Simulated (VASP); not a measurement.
# Ba8Hf5Zr3O24 (P1) in VASP: a series of runs, part 2 of 2

VASP 6.6.1. Earlier steps stand in the parts before.

## (3) Relaxation of volume and atoms at fixed shape, PBEsol

File INCAR:

```
PREC = Accurate ; ENCUT = 700
EDIFF = 1E-7 ; ISMEAR = -1
SIGMA = 0.05 ; LREAL = Auto
LASPH = T ; NELM = 120
ALGO = Normal ; ISIF = 8
LWAVE = F ; LCHARG = F
GGA = PS ; IBRION = 2
NSW = 100 ; EDIFFG = -0.03
ISYM = -1 ; GGA_COMPAT = F
NELMIN = 4
```

File KPOINTS:

```
explicit points
1
Reciprocal
  0.25000000   0.25000000   0.25000000 1
```

File POSCAR:

```
Ba8Hf5Zr3O24
1.0
    8.3329610000      0.0000000000      0.0000000000
    0.0000000000      8.3329610000      0.0000000000
    0.0000000000      0.0000000000      8.3329610000
Ba Hf Zr O
8 5 3 24
Direct
    0.0013860000      0.9986870000      0.0008010000
    0.0074640000      0.0031800000      0.4996430000
    0.0009080000      0.4996330000      0.9987040000
    0.9993120000      0.4989800000      0.5019310000
    0.5026340000      0.9963540000      0.0007620000
    0.4979740000      0.0058100000      0.5001970000
    0.4995970000      0.5028460000      0.9979550000
    0.4971360000      0.4981400000      0.5011060000
    0.2515810000      0.2476240000      0.2478200000
    0.2442090000      0.2481790000      0.7503640000
    0.7542200000      0.2513010000      0.2490200000
    0.7541350000      0.2498600000      0.7504070000
    0.7489620000      0.7460600000      0.7474720000
    0.2491330000      0.7471880000      0.2489490000
    0.2522390000      0.7492150000      0.7479710000
    0.7532060000      0.7500450000      0.2545050000
    0.2533030000      0.2462250000      0.0026630000
    0.2489720000      0.2502840000      0.4965010000
    0.2534650000      0.7535200000      0.9971210000
    0.2446120000      0.7452840000      0.4969450000
    0.7480730000      0.2470640000      0.9988230000
    0.7497870000      0.2489980000      0.5022790000
    0.7487200000      0.7519560000      0.0032130000
    0.7518120000      0.7512170000      0.4997690000
    0.0026250000      0.2534740000      0.2504630000
    0.9963530000      0.2522030000      0.7493220000
    0.9982050000      0.7491530000      0.2505970000
    0.9999030000      0.7490750000      0.7499420000
    0.4985780000      0.2501440000      0.2530990000
    0.4977690000      0.2459870000      0.7527360000
    0.4992610000      0.7488080000      0.2463930000
    0.5010990000      0.7516540000      0.7490090000
    0.2499790000      0.0004280000      0.2506540000
    0.2503190000      0.9998210000      0.7510980000
    0.2511590000      0.4985280000      0.2454870000
    0.2488090000      0.4980790000      0.7497330000
    0.7520970000      0.0020600000      0.2520520000
    0.7482980000      0.9993300000      0.7513910000
    0.7494230000      0.5024970000      0.2502970000
    0.7511380000      0.4987200000      0.7517190000
```

Potentials or basis: VASP PAW PBE potentials, release 64 (Ba_sv, Hf_pv, Zr_sv, O).

Started as:

```sh
$ cat potpaw_PBE.64/Ba_sv/POTCAR potpaw_PBE.64/Hf_pv/POTCAR potpaw_PBE.64/Zr_sv/POTCAR potpaw_PBE.64/O/POTCAR > POTCAR
$ mpirun -np 1 vasp_std > vasp.out
```

It took 34 min on 1 thread of AMD EPYC 9R45 (Zen 5), shared host; peak memory 0.92 GiB.

Results (log left out):

```
Free energy                           : -358.6498 eV
Relaxed volume                        : 14.47 Å³/atom
Relaxed cell                          : a = 8.334 Å, b = 8.334 Å, c = 8.334 Å, α = 90.00°, β = 90.00°, γ = 90.00°
Space group after relaxing (to 0.1 Å) : P4/mmm (No. 123)
Energy gained by relaxing             : 7.2 meV/atom
Ionic steps                           : 12
Pressure after relaxing               : 0.0 GPa
Largest force after relaxing          : 0.025 eV/Å
Band gap on the k mesh                : 4.13 eV
```

Forces in eV/Å, atoms in the order of the input:
```
Ba  -0.001  0.008  0.000
Ba  -0.001 -0.004  0.005
Ba   0.010 -0.003  0.000
Ba   0.003  0.002 -0.002
Ba  -0.001  0.001 -0.001
Ba  -0.014 -0.008  0.000
Ba  -0.012 -0.002 -0.003
Ba   0.000 -0.004  0.003
Hf   0.012  0.008  0.007
Hf  -0.014 -0.003 -0.008
Hf  -0.012  0.001 -0.012
Hf  -0.014 -0.004  0.001
Hf  -0.003 -0.007  0.006
Zr  -0.019 -0.005 -0.012
Zr   0.011  0.005  0.006
Zr   0.000  0.016  0.011
O   -0.005  0.008 -0.002
O   -0.002  0.009  0.007
O    0.006  0.007  0.024
O    0.005  0.012  0.004
O    0.007  0.004  0.004
O    0.002 -0.003 -0.024
O   -0.005 -0.012 -0.015
O    0.003  0.002 -0.003
O    0.015 -0.013 -0.007
O    0.014  0.007 -0.007
O    0.014  0.001  0.016
O    0.011  0.003 -0.004
O    0.003 -0.002 -0.015
O   -0.002  0.004  0.009
O   -0.001 -0.001  0.006
O   -0.007  0.007  0.006
O   -0.004 -0.003  0.002
O    0.016  0.001  0.017
O   -0.011 -0.012  0.018
O   -0.004  0.008  0.001
O   -0.008 -0.011 -0.011
O    0.002 -0.008 -0.008
O   -0.008 -0.003 -0.004
O    0.014 -0.004 -0.014
```

Stress tensor (GPa, compression positive):
```
-0.03 -0.58 -0.58
-0.58  0.00 -0.58
-0.58 -0.58 -0.03
```

The path:
```tsv
step	energy change (eV)	largest force (eV/Å)	pressure (GPa)	volume (Å³)
1	0.0000	1.6211	0.16	578.63
2	-0.1466	1.2024	-0.25	579.84
3	-0.2266	0.3532	-0.17	579.39
4	-0.2583	0.1910	0.14	578.30
5	-0.2643	0.2284	0.35	577.58
6	-0.2776	0.1185	-0.29	579.69
7	-0.2776	0.1122	-0.25	579.55
8	-0.2829	0.0626	0.11	578.29
9	-0.2830	0.0660	0.17	578.11
10	-0.2852	0.0635	-0.05	578.84
11	-0.2852	0.0606	-0.04	578.82
12	-0.2864	0.0253	-0.02	578.75
```

Final structure:
```
Ba Hf Zr O
1.0
     8.33357    0.00000    0.00000
     0.00000    8.33357    0.00000
     0.00000    0.00000    8.33357
Ba Hf Zr O
8 5 3 24
Direct
  0.00000 0.00012 0.99965
  0.00017 0.00076 0.50014
  0.99985 0.49907 0.99976
  0.99990 0.49887 0.50034
  0.50065 0.00050 0.99975
  0.50094 0.00088 0.50033
  0.50069 0.49898 0.99975
  0.50045 0.49899 0.50020
  0.25017 0.24975 0.24990
  0.25027 0.24958 0.75000
  0.75027 0.24981 0.25033
  0.75026 0.24982 0.75029
  0.75011 0.74983 0.74999
  0.25049 0.74974 0.24974
  0.25005 0.74952 0.74966
  0.75042 0.74972 0.25000
  0.25064 0.24764 0.99983
  0.24986 0.25083 0.49991
  0.25090 0.75100 0.99928
  0.24886 0.74728 0.49965
  0.74961 0.24960 0.00025
  0.75041 0.25009 0.50066
  0.74932 0.75046 0.99873
  0.75103 0.74958 0.50151
  0.00011 0.25080 0.25016
  0.99989 0.24978 0.75057
  0.00012 0.74911 0.24820
  0.99852 0.74915 0.75082
  0.50034 0.24933 0.25092
  0.50023 0.24915 0.74961
  0.50046 0.75050 0.25035
  0.50149 0.74969 0.74871
  0.24976 0.00138 0.25116
  0.24927 0.00107 0.74753
  0.25129 0.49807 0.24758
  0.25032 0.49775 0.75120
  0.75116 0.00159 0.25094
  0.75015 0.00013 0.75026
  0.74996 0.49824 0.25035
  0.74947 0.49946 0.75094
```

Levels at points of the mesh, in eV from the valence-band top:
| k point | band 153 | band 154 | band 155 | band 156 | band 157 | band 158 |
| --- | --- | --- | --- | --- | --- | --- |
| (0.25, 0.25, 0.25) | -0.08 | -0.08 | 0.00 | 4.13 | 4.16 | 4.20 |

Caveat: the PAW data sets were made with another functional, which shifts forces and pressure a little; spin-orbit coupling is left out, which moves the levels of the heavy elements; a shifted mesh leaves out Γ, where band edges can lie. A k mesh can miss the band edges.

## (4) Single point, HSE06

File POSCAR:

```
Ba8Hf5Zr3O24
1.0
    8.3318070000      0.0000000000      0.0000000000
    0.0000000000      8.3318070000      0.0000000000
    0.0000000000      0.0000000000      8.3318070000
Ba Hf Zr O
8 5 3 24
Direct
    0.0001830000      0.9998130000      0.9998770000
    0.0004880000      0.0002350000      0.5000790000
    0.0002490000      0.4993770000      0.9996390000
    0.0001240000      0.4988760000      0.5001020000
    0.5007510000      0.9999280000      0.9997480000
    0.5004490000      0.9999940000      0.5002290000
    0.5004220000      0.4992270000      0.9998300000
    0.5005480000      0.4990360000      0.4998910000
    0.2503310000      0.2496330000      0.2499150000
    0.2503070000      0.2496320000      0.7499940000
    0.7503210000      0.2496130000      0.2498930000
    0.7502410000      0.2496130000      0.7499330000
    0.7503370000      0.7496380000      0.7499240000
    0.2502260000      0.7496340000      0.2499940000
    0.2503290000      0.7496240000      0.7499450000
    0.7502310000      0.7496410000      0.2499880000
    0.2483100000      0.2463020000      0.9999520000
    0.2516600000      0.2531750000      0.5000630000
    0.2531680000      0.7532570000      0.9998690000
    0.2470050000      0.7462100000      0.5000230000
    0.7516760000      0.2525850000      0.9999660000
    0.7482500000      0.2470250000      0.5001140000
    0.7471560000      0.7469270000      0.9991010000
    0.7530700000      0.7526460000      0.5008090000
    0.0001160000      0.2516170000      0.2519360000
    0.0000540000      0.2481600000      0.7481210000
    0.0001380000      0.7478950000      0.2465010000
    0.9993420000      0.7513640000      0.7530220000
    0.5001920000      0.2480110000      0.2484590000
    0.5002070000      0.2512640000      0.7515540000
    0.5002920000      0.7517320000      0.2526970000
    0.5010150000      0.7482500000      0.7469420000
    0.2483250000      0.0007100000      0.2534930000
    0.2514360000      0.0006530000      0.7464790000
    0.2519390000      0.4987030000      0.2468000000
    0.2487020000      0.4987270000      0.7534930000
    0.7517380000      0.0006880000      0.2471880000
    0.7485800000      0.9999130000      0.7529250000
    0.7484330000      0.4987680000      0.2529830000
    0.7515120000      0.4995140000      0.7474410000
```

File INCAR.step1:

```
ALGO = Normal
EDIFF = 1E-5
ENCUT = 520
GGA = PE
GGA_COMPAT = F
ISIF = 2
ISMEAR = -1
ISYM = -1
LASPH = T
LCHARG = F
LREAL = Auto
LWAVE = T
NBANDS = 181
NELM = 120
PREC = Accurate
SIGMA = 0.05
```

File INCAR.step2:

```
ALGO = Normal
EDIFF = 1E-6
ENCUT = 520
GGA = PE
GGA_COMPAT = F
HFSCREEN = 0.2079
ISIF = 2
ISMEAR = -1
ISTART = 1
ISYM = -1
LASPH = T
LCHARG = F
LHFCALC = T
LREAL = Auto
LWAVE = F
NBANDS = 181
NELM = 120
PREC = Accurate
PRECFOCK = Fast
SIGMA = 0.05
```

KPOINTS is that of step 3.

Started as:

```sh
$ cat potpaw_PBE.64/Ba_sv/POTCAR potpaw_PBE.64/Hf_pv/POTCAR potpaw_PBE.64/Zr_sv/POTCAR potpaw_PBE.64/O/POTCAR > POTCAR
$ cp INCAR.step1 INCAR
$ mpirun -np 1 vasp_std > vasp.out
$ cp INCAR.step2 INCAR
$ mpirun -np 1 vasp_std > vasp.out
```

It took 12 min on 1 thread of AMD EPYC 9R45 (Zen 5), shared host; peak memory 0.8 GiB.

The run converged. Its results:

* Free energy: -408.8967 eV
* Pressure: 1.1 GPa
* Largest force: 0.162 eV/Å
* Band gap on the k mesh: 5.80 eV

Forces in eV/Å, atoms in the order of the input:
```
Ba  -0.006  0.019 -0.005
Ba  -0.011  0.012  0.005
Ba  -0.008 -0.022 -0.002
Ba  -0.007 -0.006  0.005
Ba  -0.002  0.017 -0.004
Ba   0.006  0.017  0.003
Ba   0.005 -0.016 -0.005
Ba   0.002 -0.010  0.009
Hf  -0.011  0.004  0.010
Hf  -0.013  0.004 -0.003
Hf  -0.012  0.009  0.012
Hf  -0.003  0.008  0.006
Hf  -0.011  0.003  0.003
Zr   0.002  0.002 -0.005
Zr  -0.006  0.001 -0.001
Zr   0.005  0.001 -0.003
O    0.011  0.014 -0.001
O    0.003 -0.017 -0.002
O   -0.007 -0.013 -0.001
O    0.012  0.012  0.001
O    0.003 -0.010 -0.006
O    0.013  0.002 -0.003
O    0.010  0.008 -0.155
O   -0.005 -0.012  0.156
O    0.002 -0.010 -0.011
O   -0.003  0.006  0.008
O   -0.007  0.007  0.019
O   -0.155 -0.009 -0.007
O    0.003  0.002 -0.004
O    0.005 -0.009  0.002
O   -0.002 -0.011  0.004
O    0.159  0.003  0.005
O    0.006  0.160 -0.011
O    0.005  0.159  0.011
O   -0.003 -0.160  0.000
O    0.003 -0.162 -0.009
O    0.003  0.159  0.004
O    0.006  0.004 -0.011
O    0.004 -0.162 -0.009
O    0.004 -0.006 -0.001
```

Stress tensor (GPa, compression positive):
```
 1.14 -0.49 -0.50
-0.49  1.15 -0.49
-0.50 -0.49  1.14
```

Levels at points of the mesh, in eV from the valence-band top:
| k point | band 153 | band 154 | band 155 | band 156 | band 157 | band 158 |
| --- | --- | --- | --- | --- | --- | --- |
| (0.25, 0.25, 0.25) | -0.06 | -0.06 | 0.00 | 5.80 | 5.83 | 5.89 |

Caveat: the PAW data sets were made with another functional, which shifts forces and pressure a little; spin-orbit coupling is left out, which moves the levels of the heavy elements; a shifted mesh leaves out Γ, where band edges can lie. A k mesh can miss the band edges.

## (5) Summary

| task | level | cell | cutoff (eV) | grid for exact exchange (PRECFOCK) | share of exact exchange | screening parameter | gap on the mesh (eV) | pressure (GPa) | largest force (eV/Å) |
| --- | --- | --- | --- | --- | --- | --- | --- | --- | --- |
| single point | PBEsol | a = 8.332 Å, 40 atoms, atomic positions A | 700 | - | - | - | 4.14 | 0.1 | 0.17 |
| relaxation of volume and atoms at fixed shape | PBEsol | relaxed from a = 8.333 Å, 40 atoms, atomic positions B | 700 | - | - | - | 4.13 | 0.0 | 0.03 |
| single point | HSE06 | a = 8.332 Å, 40 atoms, atomic positions A | 520 | Fast | 0.25 | 0.2079 1/Å | 5.80 | 1.1 | 0.16 |

Alike in all rows: potentials or basis VASP PAW PBE potentials, release 64 (Ba_sv, Hf_pv, Zr_sv, O); no spin polarisation; k mesh 1 × 1 × 1, shifted; smearing fermi-dirac 0.05 eV.

Caveats: the PAW data sets were made with another functional, which shifts forces and pressure a little; spin-orbit coupling is left out, which moves the levels of the heavy elements; a shifted mesh leaves out Γ, where band edges can lie.

Absolute energies hang on the potentials; compare differences alone.
